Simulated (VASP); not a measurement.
A VASP calculation is set up with these files.

INCAR:
```
SYSTEM = BaF2
PREC = Accurate
ENCUT = 520
EDIFF = 1E-3
NELM = 100
ALGO = Normal
LREAL = .FALSE.
LASPH = .TRUE.
ISMEAR = 0
SIGMA = 0.05
GGA = PE
LMAXMIX = 4
LWAVE = .FALSE.
LCHARG = .FALSE.
ISIF = 3
IBRION = 2
NSW = 40
EDIFFG = -0.001
```

**POSCAR**
```
BaF2
1
    0.0000000000     3.1620000000     3.1620000000
    3.1620000000     0.0000000000     3.1620000000
    3.1620000000     3.1620000000     0.0000000000
Ba F
1 2
Direct
 -0.0110689437   0.0110689437   0.0268817204
  0.2500000000   0.2500000000   0.2500000000
  0.7500000000   0.7500000000   0.7500000000
```

KPOINTS:
```
Automatic mesh
0
Gamma
5 5 5
0 0 0
```

POTCAR, in this order: Ba_sv F (PBE.64 set). Program: vasp_std.

The resulting files:

File standard output:
```
...
 bond charge predicted
       N       E                     dE             d eps       ncg     rms          rms(c)
DAV:   1    -0.171297910412E+02   -0.15853E-02   -0.95251E-02  1264   0.278E+00    0.257E-01
DAV:   2    -0.171287651761E+02    0.10259E-02   -0.28984E-03  1704   0.427E-01    0.116E-01
DAV:   3    -0.171284637932E+02    0.30138E-03   -0.31452E-04  1728   0.163E-01
  34 F= -.17128464E+02 E0= -.17128464E+02  d E =0.207068E-02
 curvature:  -0.15 expect dE=-0.763E-03 dE for cont linesearch -0.676E-03
 ZBRENT: interpolating
 opt :  20.9935  next Energy=   -17.129220 (dE= 0.131E-02)
 bond charge predicted
       N       E                     dE             d eps       ncg     rms          rms(c)
DAV:   1    -0.171291527705E+02   -0.38759E-03   -0.16214E-02  1248   0.115E+00    0.118E-01
DAV:   2    -0.171289316264E+02    0.22114E-03   -0.57246E-04  1816   0.188E-01
  35 F= -.17128932E+02 E0= -.17128932E+02  d E =0.160285E-02
 curvature:  -0.00 expect dE=-0.110E-04 dE for cont linesearch -0.983E-05
 ZBRENT: accuracy reached
 trial: gam= 0.00000 g(F)=  0.199E-03 g(S)=  0.448E-02 ort =-0.291E-03 (trialstep = 0.226E-01)
 search vector abs. value=  0.468E-02
 bond charge predicted
       N       E                     dE             d eps       ncg     rms          rms(c)
DAV:   1    -0.171289648791E+02    0.18789E-03   -0.28507E-04  1168   0.154E-01    0.398E-02
DAV:   2    -0.171289388640E+02    0.26015E-04   -0.37269E-05   656   0.506E-02
  36 F= -.17128939E+02 E0= -.17128939E+02  d E =-.723761E-05
 ZBRENT: can't locate minimum, use default step
 trial-energy change:   -0.000007  1 .order   -0.000094   -0.000106   -0.000082
 step:   0.0903(harm=  0.0990)  dis= 0.00019  next Energy=   -17.129163 (dE=-0.232E-03)
 bond charge predicted
       N       E                     dE             d eps       ncg     rms          rms(c)
DAV:   1    -0.171292183245E+02   -0.25345E-03   -0.36996E-03  1248   0.551E-01    0.705E-02
DAV:   2    -0.171291391596E+02    0.79165E-04   -0.25804E-04  1336   0.124E-01
  37 F= -.17129139E+02 E0= -.17129139E+02  d E =-.207533E-03
 curvature:  -0.05 expect dE=-0.136E-03 dE for cont linesearch -0.135E-03
 ZBRENT: increasing intervall
 opt :   0.2259  next Energy=   -17.129625 (dE=-0.693E-03)
 bond charge predicted
       N       E                     dE             d eps       ncg     rms          rms(c)
DAV:   1    -0.171298754907E+02   -0.65717E-03   -0.15532E-02  1248   0.113E+00    0.145E-01
DAV:   2    -0.171295413083E+02    0.33418E-03   -0.11147E-03  1776   0.255E-01
  38 F= -.17129541E+02 E0= -.17129541E+02  d E =-.609682E-03
 curvature:  -0.18 expect dE=-0.614E-03 dE for cont linesearch -0.614E-03
 ZBRENT: increasing intervall
 opt :   0.4969  next Energy=   -17.130759 (dE=-0.183E-02)
 bond charge predicted
       N       E                     dE             d eps       ncg     rms          rms(c)
DAV:   1    -0.171316528525E+02   -0.17774E-02   -0.62225E-02  1248   0.226E+00    0.292E-01
DAV:   2    -0.171302904389E+02    0.13624E-02   -0.45219E-03  1696   0.515E-01    0.102E-01
DAV:   3    -0.171300475034E+02    0.24294E-03   -0.26488E-04  1632   0.146E-01
  39 F= -.17130048E+02 E0= -.17130048E+02  d E =-.111588E-02
 curvature:  -0.35 expect dE=-0.817E-03 dE for cont linesearch -0.814E-03
 ZBRENT: increasing intervall
 opt :   1.0390  next Energy=   -17.131440 (dE=-0.251E-02)
 bond charge predicted
       N       E                     dE             d eps       ncg     rms          rms(c)
DAV:   1    -0.171361022695E+02   -0.58118E-02   -0.24824E-01  1248   0.451E+00    0.548E-01
DAV:   2    -0.171313362719E+02    0.47660E-02   -0.17781E-02  1680   0.101E+00    0.177E-01
DAV:   3    -0.171306155029E+02    0.72077E-03   -0.81136E-04  1712   0.257E-01
  40 F= -.17130616E+02 E0= -.17130616E+02  d E =-.168388E-02
 curvature:  -0.60 expect dE=-0.142E-02 dE for cont linesearch -0.132E-02
 ZBRENT: increasing intervall
 opt :   2.1231  next Energy=   -17.134022 (dE=-0.509E-02)
```

OUTCAR:
```
------------------------ aborting loop because EDIFF is reached ----------------------------------------
  FORCE on cell =-STRESS in cart. coord.  units (eV):
  Direction    XX          YY          ZZ          XY          YZ          ZX
  --------------------------------------------------------------------------------------
  Total        0.0532438      0.0744445      0.0810026     -0.2569430      0.0000000      0.0000000
  in kB        1.3721391      1.9185003      2.0875097     -6.6216480      0.0000000      0.0000000
  external PRESSURE =       1.7927164 kB  Pullay stress =       0.0000000 kB
  volume of cell :       62.17
      direct lattice vectors                 reciprocal lattice vectors
     0.005696863  3.143814414  3.143660812    -0.159257009  0.159331054  0.159050238
     3.145285463  0.005703563  3.143660812     0.159257009 -0.159331054  0.159050238
     3.150982326  3.149517977 -0.000000000     0.158680202  0.158754925 -0.159050238
 POSITION                                       TOTAL-FORCE (eV/Angst)
 -----------------------------------------------------------------------------------
      0.04373      3.15981      3.14366         0.008219      0.002521      0.000000
      1.61620      1.59173      1.57070        -0.004110     -0.001260     -0.011555
      4.76719      4.74125      4.71662        -0.004110     -0.001260      0.011555
 -----------------------------------------------------------------------------------
    total drift:                               -0.000007      0.000984     -0.000001
  FREE ENERGIE OF THE ION-ELECTRON SYSTEM (eV)
  ---------------------------------------------------
  free  energy   TOTEN  =       -17.1306155029 eV

  energy  without entropy=      -17.1306155029  energy(sigma->0) =      -17.13061550
```
(Selected blocks of OUTCAR.)

### Question
From input and log, find the fault in this run and mend it.

### Answer
The cause: EDIFF is too loose for the force threshold. Convergence was not reached. Against the sound run, the energy per atom (σ→0) stays essentially unchanged; the pressure goes up by 0.18 GPa; the largest force rises by 0.012 eV/Å; the band gap falls by 0.02 eV; the volume rises by 0.2 %. To mend it, set EDIFF = 1E-7.

The mended run (PBE GGA, plane waves, VASP's PBE PAW potentials (set 64)) converges, and its OSZICAR ends with
```
  13 F= -.17130555E+02 E0= -.17130555E+02  d E =-.245844E-06
```

The compound is BaF2 in the fluorite structure. In the starting cell atoms are displaced from their ideal sites.
